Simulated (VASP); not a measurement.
A convergence study with VASP on Ta (space group Im-3m): one setting is varied, all else stays as given below, so the limit is that of these other settings. Each run relaxes cell and ions from the cell shown. The basis is that of the starting cell, so low cut-offs carry a Pulay error.

```
Ta
1.0
   -1.65825     1.65825     1.65825
    1.65825    -1.65825     1.65825
    1.65825     1.65825    -1.65825
Ta
1
Direct
  0.00000   0.00000   0.00000
```

Computed with PBE GGA, VASP's PBE PAW potentials (set 64) (plane waves; VASP). The tightest run used: 600 eV cut-off, 14×14×14 Γ-centred mesh, Gaussian smearing of 0.10 eV, potentials Ta_pv.

The settings run are ENCUT = 150; ENCUT = 180; ENCUT = 210; ENCUT = 255; ENCUT = 360; ENCUT = 450; ENCUT = 600. From which on does the relaxed volume stay within 0.05 Å³/atom of the tightest run?

From ENCUT = 360 on: it is off by 0.015 there and by no more than 0.05 in any finer run, while ENCUT = 255 is off by 0.062.
| setting | relaxed volume (Å³/atom) | E (eV/atom) | plane waves | difference judged (Å³/atom) |
|---|---|---|---|---|
| ENCUT = 150 | 15.994 | -12.2763 | 83 | 2.294 |
| ENCUT = 180 | 17.466 | -11.8701 | 116 | 0.822 |
| ENCUT = 210 | 18.107 | -11.8202 | 140 | 0.181 |
| ENCUT = 255 | 18.226 | -11.8116 | 178 | 0.062 |
| ENCUT = 360 | 18.273 | -11.8184 | 321 | 0.015 |
| ENCUT = 450 | 18.285 | -11.8192 | 410 | 0.003 |
| ENCUT = 600 | 18.288 | -11.8197 | 623 | 0.000 |

Left out are rungs that failed or repeat a setting and relaxations that didn't move; long series are thinned to 24 rows.

The structure is a typed Ta crystal (space group no. 229).
